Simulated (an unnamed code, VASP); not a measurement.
**ZrN (ZrN strained to the junction's net) in two plane-wave programs**

One calculation is typed for both programs; each brings its own data sets. How far apart do they land? The cell is generated by rule, not measured, and may not be a known phase. The structure shown is the end of the unnamed-code relaxation below.

Calculated with the unnamed code; plane waves, with VASP 6.6.1 beside it; PBE.

### 1. Starting point

The structure is tetragonal, space group I4/mmm (No. 139). Conventional cell: a = 3.125 Å, b = 3.125 Å, c = 4.667 Å, α = 90.00°, β = 90.00°, γ = 90.00°. Nearest to N lie 6 Zr at 2.21 to 2.33 Å. Nearest to Zr lie 6 N at 2.21 to 2.33 Å. Farther neighbours and most contacts between anions are not listed.

As a file:

```cif
data_structure
_symmetry_space_group_name_H-M 'P 1'
_symmetry_Int_Tables_number 1
_cell_length_a 3.1250
_cell_length_b 3.1250
_cell_length_c 4.6668
_cell_angle_alpha 90.000
_cell_angle_beta 90.000
_cell_angle_gamma 90.000
_cell_volume 45.57
loop_
_atom_site_label
_atom_site_type_symbol
_atom_site_fract_x
_atom_site_fract_y
_atom_site_fract_z
_atom_site_occupancy
N1 N 0.00000 0.00000 0.00000 1
N2 N 0.50000 0.50000 0.50000 1
Zr3 Zr 0.50000 0.50000 0.00000 1
Zr4 Zr 0.00000 0.00000 0.50000 1
```

### 2. The unnamed code: relaxation, PBE

The unnamed code runs on its default PAW (the set named soft_2) files.

This run makes the geometry at which the two programs are then compared.

The input, input.yaml:

```yaml
crystal:
  lattice:
    - [3.125, 0.0, 0.0]
    - [0.0, 3.125, 0.0]
    - [0.0, 0.0, 4.7264078323]
  atoms:
    - { symbol: "N", position: [0.0, 0.0, 0.0] }
    - { symbol: Zr, position: [0.5, 0.5, 0.0] }
    - { symbol: "N", position: [0.5, 0.5, 0.5] }
    - { symbol: Zr, position: [0.0, 0.0, 0.5] }
kpoints:
  mp_grid: { grid: [12, 12, 7] }
scf:
  occupations: { method: fermi_dirac, width: 0.1 }
  max_iter: 150
hamiltonian:
  xc: pbe
relax:
  f_tol: 0.01
  max_steps: 40
  cell: { fix: [a, b, angles] }
```

Run with:

```
> dft run input.yaml --threads 4 --pin off --max-ram 12288MiB --backend cpu --events-out ev --progress --plain --runs-dir out
```

Numbers of over 12 decimals in the logs are rounded to 6 here.

What it wrote:

```text
Engine: dft, aarch64-unknown-linux-gnu
Pseudopotentials: kind: paw
Pseudopotential: N, paw, valence charge 5, recommended cutoff 420 eV (normal), N.paw
Pseudopotential: Zr, paw, valence charge 12, recommended cutoff 420 eV (normal), Zr.paw
Functional definition: PBE
  parameter kappa = 0.804
  parameter beta = 0.066725
  exchange = pbe_x(kappa = kappa, mu = beta*pi^2/3)
  correlation = pbe_c(beta = beta)
Crystal: 4 atoms, lattice volume = 46.156 Å³
Basis set: ecut = 420 eV, 919 PW (Γ), exchange–correlation on 48×48×64 points (8 copies of the dense FFT grid, shifted against one another)
Bands: 21, of which v1, the nominal top of the filled ones, is band 17 counted from 1 (16 counted from 0)
Symmetry: 32 space group operations
Space group: I4/mmm (ITA 139), of the structure as read, at distance tolerance 3.6e-5 Å
k-points: 112 of 1008
Non-local potential: N, projectors of the file, l = 0: 2, l = 1: 2, l = 2: 1
Non-local potential: Zr, projectors of the file, l = 0: 3, l = 1: 2, l = 2: 2, l = 3: 2
PAW form: soft (Blöchl's): semilocal exchange-correlation on the pseudo side does not see the compensation charge
PAW one-centre angular grid: N, 110 points (default); XC on 64 Gauss nodes
PAW one-centre angular grid: Zr, 590 points (default); XC on 64 Gauss nodes
Initial density: superposition of atomic densities (neutral atoms: chi_scale 0, normalization atom), corrected by the library's trained network
Initial wavefunctions: pseudopotential atomic-orbital guess
Functional: x = pbe(κ = 0.804, μ = 0.219515), c = pbe(β = 0.066725)
SCF iter   1: F=—  HF=-9142.326645 eV  |F-HF|=—  |Δ(HF+E_count)|=         —  Δρ=1.71e-3  dr2=9.21e-4  ethr=1.77e-3  ⟨swp⟩=5.0  Hψ=21624  notcnv=0  defer=12
automatic band count: the SCF goes on with 25 bands, as 21 were too few: the levels above may hold too much charge
preconditioner: auto → Kerker (q_TF=auto, 2.593 Å⁻¹)  [metal: Δε(μ)=0.055 eV  Ē_g=18.748 eV  σ=0.100 eV  W_gap=0.14  n_scr=14 (ndim 8)  ℏωp=29.9 eV  f_vac=0.000  D(μ)=1.26/eV (n_scr^D=6)]
SCF iter   2: F=—  HF=-9142.325396 eV  |F-HF|=—  |Δ(HF+E_count)|=   1.25e-3  Δρ=8.03e-4  dr2=1.62e-4  ethr=2.71e-6  ⟨swp⟩=2.3  Hψ=5509  notcnv=0  defer=21
SCF iter   3: F=—  HF=-9142.325426 eV  |F-HF|=—  |Δ(HF+E_count)|=   2.97e-5  Δρ=2.96e-4  dr2=2.77e-5  ethr=4.75e-7  ⟨swp⟩=2.0  Hψ=3936  notcnv=0  defer=21
SCF iter   4: F=—  HF=-9142.325272 eV  |F-HF|=—  |Δ(HF+E_count)|=   1.54e-4  Δρ=5.14e-5  dr2=9.57e-7  ethr=8.14e-8  ⟨swp⟩=2.4  Hψ=4141  notcnv=0  defer=21
iter 5 did not close the SCF: its close was put off for the readings that it lacked (scf_convergence_deferred on its scf_iter line)
SCF iter   5: F=-9142.325272 eV  HF=-9142.325272 eV  |F-HF|=1.33e-8  |Δ(HF+E_count)|=   1.43e-8  Δρ=1.32e-5  dr2=4.80e-8  ethr=2.81e-9  ⟨swp⟩=2.6  Hψ=4213  notcnv=0  defer=21
SCF iter   6: F=-9142.325272 eV  HF=-9142.325272 eV  |F-HF|=4.18e-10  |Δ(HF+E_count)|=  7.53e-10  Δρ=1.96e-6  dr2=9.36e-10  ethr=1.41e-10  ⟨swp⟩=2.0  Hψ=8639  notcnv=0
SCF 1 converged in 6 iterations: F = -9142.325272 eV  dr2 = 9.36e-10
  greatest PAW one-centre occupation: 0.996 electrons in one spin orbital (limit 2), on the Zr atom at site 3 (counted from 0), in its partial waves of l = 0
relax step   1: F+E_penalty+E_count = -9142.32527200 eV  Δ(F+E_penalty+E_count) = +0.000e0 eV  max|allowed force component| = 3.870e-30 eV/Å  Δτ_max = 0.0000 Å  P = +16.616 GPa  Ω = 46.156 Å³  fix = [a, b, alpha, beta, gamma]  reactions: a +27.794, b +27.794 GPa  (6 SCF iters, dr2 threshold 1.00e-7 eV, accepted)
[...]
relax step   3: F+E_penalty+E_count = -9142.33723143 eV  Δ(F+E_penalty+E_count) = -2.372e-4 eV  max|allowed force component| = 1.849e-30 eV/Å  Δτ_max = 0.0000 Å  P = +19.653 GPa  Ω = 45.593 Å³  energy of the carried Pulay correction = +1.415e-3 eV  fix = [a, b, alpha, beta, gamma]  reactions: a +29.535, b +29.535 GPa  (4 SCF iters, dr2 threshold 4.00e-7 eV, accepted)
[...]
relax step   4: F+E_penalty+E_count = -9142.33726088 eV  Δ(F+E_penalty+E_count) = -2.945e-5 eV  max|allowed force component| = 1.233e-30 eV/Å  Δτ_max = 0.0000 Å  P = +19.711 GPa  Ω = 45.583 Å³  energy of the carried Pulay correction = +1.440e-3 eV  fix = [a, b, alpha, beta, gamma]  reactions: a +29.568, b +29.568 GPa  (3 SCF iters, dr2 threshold 3.12e-8 eV, accepted)
[...]
relax step   5: F+E_penalty+E_count = -9142.33596422 eV  Δ(F+E_penalty+E_count) = +1.297e-3 eV  max|allowed force component| = 4.413e-30 eV/Å  Δτ_max = 0.0000 Å  P = +19.665 GPa  Ω = 45.583 Å³  fix = [a, b, alpha, beta, gamma]  reactions: a +29.542, b +29.542 GPa  stress off target by 8.95e-2 GPa on what of the cell is left free  SCF on the basis re-selected at this cell (its energy is not comparable with the rows above)  (5 SCF iters)
[...]
relax step   6: F+E_penalty+E_count = -9142.33598703 eV  Δ(F+E_penalty+E_count) = -2.281e-5 eV  max|allowed force component| = 3.932e-30 eV/Å  Δτ_max = 0.0000 Å  P = +19.712 GPa  Ω = 45.574 Å³  energy of the carried Pulay correction = +2.049e-5 eV  fix = [a, b, alpha, beta, gamma]  reactions: a +29.568, b +29.568 GPa  (4 SCF iters, dr2 threshold 2.00e-8 eV, accepted)
[...]
relax step   7: F+E_penalty+E_count = -9142.33596976 eV  Δ(F+E_penalty+E_count) = +1.727e-5 eV  max|allowed force component| = 8.801e-30 eV/Å  Δτ_max = 0.0000 Å  P = +19.711 GPa  Ω = 45.574 Å³  fix = [a, b, alpha, beta, gamma]  reactions: a +29.568, b +29.568 GPa  stress off target by 1.27e-3 GPa on what of the cell is left free  SCF on the basis re-selected at this cell (its energy is not comparable with the rows above)  (5 SCF iters)
basis re-selected at this cell: Δ(F+E_penalty+E_count) = +1.727e-5 eV, ΔP = -0.000 GPa vs the last step (what re-selecting the basis moved, of the pressure what is left beyond the Pulay correction that the steps carried, after the strain that the cell walked since its last selection, with what the two solves' SCF thresholds leave and, on support functions, any second-order correction that the steps lacked; it is no m [...]
SCF converged after 5 iterations
Free energy (F): -9142.335970 eV
Harris-Foulkes:  -9142.335970 eV  (|F-HF|=1.09e-11)
Internal energy: -9142.296247 eV  (E = F + TS)
E sigma→0 (E₀):  -9142.316109 eV
Entropy (-TS):   -0.039722 eV (-9.931 meV/atom)
Fermi energy:    18.768022 eV
--- Per-component energies (eV) ---
  E_band       = -15.862564
  E_kinetic    = 944.602027
  E_local      = -1186.281650  (includes V_loc(G=0)·N_el)
  E_nonlocal   = 246.819118
  E_hartree    = 360.770224
  E_xc         = -451.256917
  E_vxc        = -545.153265  (∫ρ·V_xc dr)
  E_paw        = -6161.563832  (= ΣΔE_a)
  E_vpaw       = -197.389493  (= ΣTr[D̂ρ^β])
  E_aug_tail   = 0.000240  (compensation charges beyond the density's cutoff)
  E_ewald      = -2895.385457
  E_smearing   = -0.039722  (= −TS)
  E_closure    = -0.000000  (closes the sum)
  Σ components = -9142.335970   (vs F -9142.335970, Δ=0.00e0)
--- Forces (eV/Å), atoms counted from 1 ---
  atom   1  N      0.00000000     0.00000000     0.00000000
  atom   2  Zr    -0.00000000     0.00000000     0.00000000
  atom   3  N      0.00000000     0.00000000     0.00000000
  atom   4  Zr     0.00000000     0.00000000     0.00000000
  max |Σ_I F_I| component: 1.84e-29 eV/Å
--- Stress (GPa, compression-positive) ---
       29.567779      -0.000000       0.000000
       -0.000000      29.567779       0.000000
        0.000000       0.000000      -0.001268
  P = ⅓ Tr σ = 19.7114 GPa (197.114 kbar)
--- Relaxed structure (5 steps of the walk, 5 accepted, 2 SCFs on fresh bases) ---
  F+E_penalty+E_count = -9142.33596976 eV   max|allowed force component| = 8.801e-30 eV/Å   (the final SCF, on the basis selected at the relaxed cell)
  cell:  # Å, volume = 45.5744 Å³
    - [3.125, 0, 0.0]
    - [0, 3.125, 0.0]
    - [0.0, 0.0, 4.666816]
  atoms:
    - { symbol: N, position: [0, 0, 0] }
    - { symbol: Zr, position: [0.5, 0.5, 0] }
    - { symbol: N, position: [0.5, 0.5, 0.5] }
    - { symbol: Zr, position: [0, 0, 0.5] }
```

The job ended after 8.4 s (4 threads of Arm Neoverse V2, shared host; peak memory 0.43 GiB).

### 3. VASP: single point, PBE

The same cell, functional, mesh and smearing now go to VASP, with its own data sets.

Lines of VASP's logs that name or quote its potential files are left out.

The input, INCAR:

```
SYSTEM = ZrN
PREC = Accurate
ENCUT = 600
EDIFF = 1E-06
NELM = 120
ISMEAR = -1
SIGMA = 0.1
LREAL = .FALSE.
ALGO = Normal
GGA = PE
NBANDS = 23
LASPH = .TRUE.
LORBIT = 11
LWAVE = .FALSE.
LCHARG = .FALSE.
ISIF = 2
GGA_COMPAT = .FALSE.
```

The input, POSCAR:

```
ZrN
1.0
    3.1250000000      0.0000000000      0.0000000000
    0.0000000000      3.1250000000      0.0000000000
    0.0000000000      0.0000000000      4.6668158918
N Zr
2 2
Direct
    0.0000000000      0.0000000000      0.0000000000
    0.5000000000      0.5000000000      0.5000000000
    0.5000000000      0.5000000000      0.0000000000
    0.0000000000      0.0000000000      0.5000000000
```

The input, KPOINTS:

```
Automatic mesh
0
Gamma
12 12 7
0 0 0
```

PAW data sets: N and Zr_sv (PBE family, release 64).

Run with:

```
> mpirun -np 1 vasp_std
```

What it wrote:

```text
[banner, memory and clock lines left out]
running    1 mpi-ranks, on    1 nodes
 distrk:  each k-point on    1 cores,    1 groups
 distr:  one band on    1 cores,    1 groups

 POSCAR found type information on POSCAR N Zr
 POSCAR found :  2 types and       4 ions
 LDA part: xc-table for (Slater+PW92), standard interpolation
 POSCAR, INCAR and KPOINTS ok, starting setup
 FFT: planning ... GRIDC
 FFT: planning ... GRID_SOFT
 FFT: planning ... GRID
 WAVECAR not read
 entering main loop
       N       E                     dE             d eps       ncg     rms          rms(c)
DAV:   1     0.324167450425E+03    0.32417E+03   -0.20507E+04  5152   0.170E+03
DAV:   2    -0.212490722398E+02   -0.34542E+03   -0.33083E+03  5966   0.454E+02
DAV:   3    -0.461445414750E+02   -0.24895E+02   -0.24651E+02  8712   0.110E+02
DAV:   4    -0.473605718240E+02   -0.12160E+01   -0.12149E+01  6661   0.202E+01
DAV:   5    -0.473850593144E+02   -0.24487E-01   -0.24486E-01  7779   0.259E+00    0.350E+01
DAV:   6    -0.404915896667E+02    0.68935E+01   -0.34900E+01  6040   0.371E+01    0.145E+01
DAV:   7    -0.404771303418E+02    0.14459E-01   -0.28437E+00  7830   0.909E+00    0.963E+00
DAV:   8    -0.404673061643E+02    0.98242E-02   -0.32749E-01  6032   0.417E+00    0.160E+00
DAV:   9    -0.404507972755E+02    0.16509E-01   -0.10751E-01  7071   0.168E+00    0.629E-01
DAV:  10    -0.404507548107E+02    0.42465E-04   -0.86265E-03  6159   0.753E-01    0.181E-01
DAV:  11    -0.404507962311E+02   -0.41420E-04   -0.39158E-04  7992   0.167E-01    0.183E-02
DAV:  12    -0.404507862137E+02    0.10017E-04   -0.95167E-06  6547   0.287E-02    0.103E-02
DAV:  13    -0.404507858276E+02    0.38614E-06   -0.14139E-06  4785   0.985E-03
   1 F= -.40450786E+02 E0= -.40430932E+02  d E =-.397085E-01
```

Hardware: 1 MPI rank of Intel Xeon Platinum 8375C at 2.90GHz (Ice Lake), shared host.

Parts of OUTCAR (step 3):

```text
ion  position               nearest neighbor table
   1  0.000  0.000  0.000-   3 2.21   3 2.21   3 2.21   3 2.21   4 2.33   4 2.33
   2  0.500  0.500  0.500-   4 2.21   4 2.21   4 2.21   4 2.21   3 2.33   3 2.33
   3  0.500  0.500  0.000-   1 2.21   1 2.21   1 2.21   1 2.21   2 2.33   2 2.33   4 3.21   4 3.21
                             4 3.21   4 3.21   4 3.21   4 3.21   4 3.21   4 3.21
   4  0.000  0.000  0.500-   2 2.21   2 2.21   2 2.21   2 2.21   1 2.33   1 2.33   3 3.21   3 3.21
                             3 3.21   3 3.21   3 3.21   3 3.21   3 3.21   3 3.21

  LATTYP: Found a simple tetragonal cell.
 ALAT       =     3.1250000000
 C/A-ratio  =     1.4933810854

 Subroutine GETGRP returns: Found 16 space group operations
 (whereof 16 operations were pure point group operations)

The static configuration has the point symmetry D_4h.

 Found    112 irreducible k-points:

   k-points           NKPTS =    112   k-points in BZ     NKDIM =    112   number of bands    NBANDS=     23

   dimension x,y,z NGX =    28 NGY =   28 NGZ =   40
   dimension x,y,z NGXF=    56 NGYF=   56 NGZF=   80

   ENCUT  =  600.0 eV  44.10 Ry    6.64 a.u.   6.24  6.24  9.32*2*pi/ulx,y,z

   NELECT =      34.0000    total number of electrons

 k-points in reciprocal lattice and weights: Automatic mesh
   0.00000000  0.00000000  0.00000000       0.001
   0.08333333  0.00000000  0.00000000       0.004
   0.16666667  0.00000000  0.00000000       0.004
   0.25000000  0.00000000  0.00000000       0.004
   0.33333333  0.00000000  0.00000000       0.004
   0.41666667  0.00000000  0.00000000       0.004
   0.50000000  0.00000000  0.00000000       0.002
   0.08333333  0.08333333  0.00000000       0.004
   0.16666667  0.08333333  0.00000000       0.008
[...]
0.50000000  0.41666667  0.42857143       0.008
   0.50000000  0.50000000  0.42857143       0.002

 average (electrostatic) potential at core
       1 -56.8432       2 -56.8432       3 -71.3349       4 -71.3349

 E-fermi :  12.7234

 k-point     1 :       0.0000    0.0000    0.0000
  band No.  band energies     occupation
    ...
     16      10.0736      2.00000
     17      10.0736      2.00000
     18      11.8993      1.99947
     19      12.4993      1.80774
     20      12.4993      1.80774
     21      13.6899      0.00013
     22      14.7894      0.00000
     23      16.3646      0.00000

 k-point     2 :       0.0833    0.0000    0.0000
  band No.  band energies     occupation
    ...
     16       9.6908      2.00000
     17      10.1547      2.00000
     18      12.2619      1.98040
     19      12.5726      1.63756
     20      12.5838      1.60326
     21      13.7930      0.00005
     22      15.3382      0.00000
     23      16.7877      0.00000

 k-point     3 :       0.1667    0.0000    0.0000
  band No.  band energies     occupation
    ...
     15       8.8969      2.00000
     16       9.1649      2.00000
     17      11.0135      2.00000
     18      12.7901      0.67833
     19      12.8159      0.56796
     20      13.0350      0.08488
     21      14.0600      0.00000
     22      16.6156      0.00000
     23      17.0937      0.00000

  Total        8.4818807      8.4818807      0.0279314      0.0000000      0.0000000      0.0000000
  in kB      298.1824175    298.1824175      0.9819342      0.0000000      0.0000000      0.0000000
  external PRESSURE =     199.1155897 kB  Pullay stress =       0.0000000 kB

  energy-cutoff  :      600.00
  volume of cell :       45.57
      direct lattice vectors                 reciprocal lattice vectors
     3.125000000  0.000000000  0.000000000     0.320000000  0.000000000  0.000000000
     0.000000000  3.125000000  0.000000000     0.000000000  0.320000000  0.000000000
     0.000000000  0.000000000  4.666815892     0.000000000  0.000000000  0.214278862

 POSITION                                       TOTAL-FORCE (eV/Angst)
 -----------------------------------------------------------------------------------
      0.00000      0.00000      0.00000        -0.000000     -0.000000     -0.000000
      1.56250      1.56250      2.33341        -0.000000     -0.000000     -0.000000
      1.56250      1.56250      0.00000         0.000000      0.000000      0.000000
      0.00000      0.00000      2.33341        -0.000000     -0.000000     -0.000000
 -----------------------------------------------------------------------------------
    total drift:                                0.000000      0.000000      0.000000

  FREE ENERGIE OF THE ION-ELECTRON SYSTEM (eV)
  ---------------------------------------------------
  free  energy   TOTEN  =       -40.4507858276 eV

  energy  without entropy=      -40.4110773414  energy(sigma->0) =      -40.43093158

 total charge
# of ion       s       p       d       tot
------------------------------------------
    1        1.246   2.506   0.000   3.752
    2        1.246   2.506   0.000   3.752
    3        2.172   6.050   1.756   9.978
    4        2.172   6.050   1.756   9.978
--------------------------------------------------
tot          6.837  17.113   3.512  27.462

[... 3 further parts left out ...]
```

The run ends at a pressure of 19.91 GPa.

### 4. Comparison

Known differences besides the potentials themselves: the cutoff is 420 eV in the unnamed code and 600 eV in VASP; the unnamed code's pressure holds a Pulay correction, VASP's none. Total energies have different zeros and are not compared.

Compared:

```csv
quantity,unnamed code,VASP,difference
pressure (GPa),19.71,19.91,-0.20
```

### 5. Summary of results

| Quantity | Value |
| --- | --- |
| difference in pressure (single point, PBE) | -0.20 GPa |

The difference in pressure is -0.20 GPa (single point, PBE), within the 1 GPa picked in this series as the mark of a large difference. Such differences can come from data sets, numerical settings and the points named under the comparisons, not from the functional's error against experiment.

[Lines on the potential files, build, host, timing and source positions are cut from VASP's logs without a mark.]

[Logs are printed without paths, hosts, clocks, repeated set-up lines and the standing remarks that a program may print on its own settings, such as how far it seeks lower states.]

[Hosts, paths, dates, database ids (printed as entryN), source tags and the programs' standing remarks are cut or masked in the printed files.]

[VASP runs that did not converge can be left out without a line of their own.]
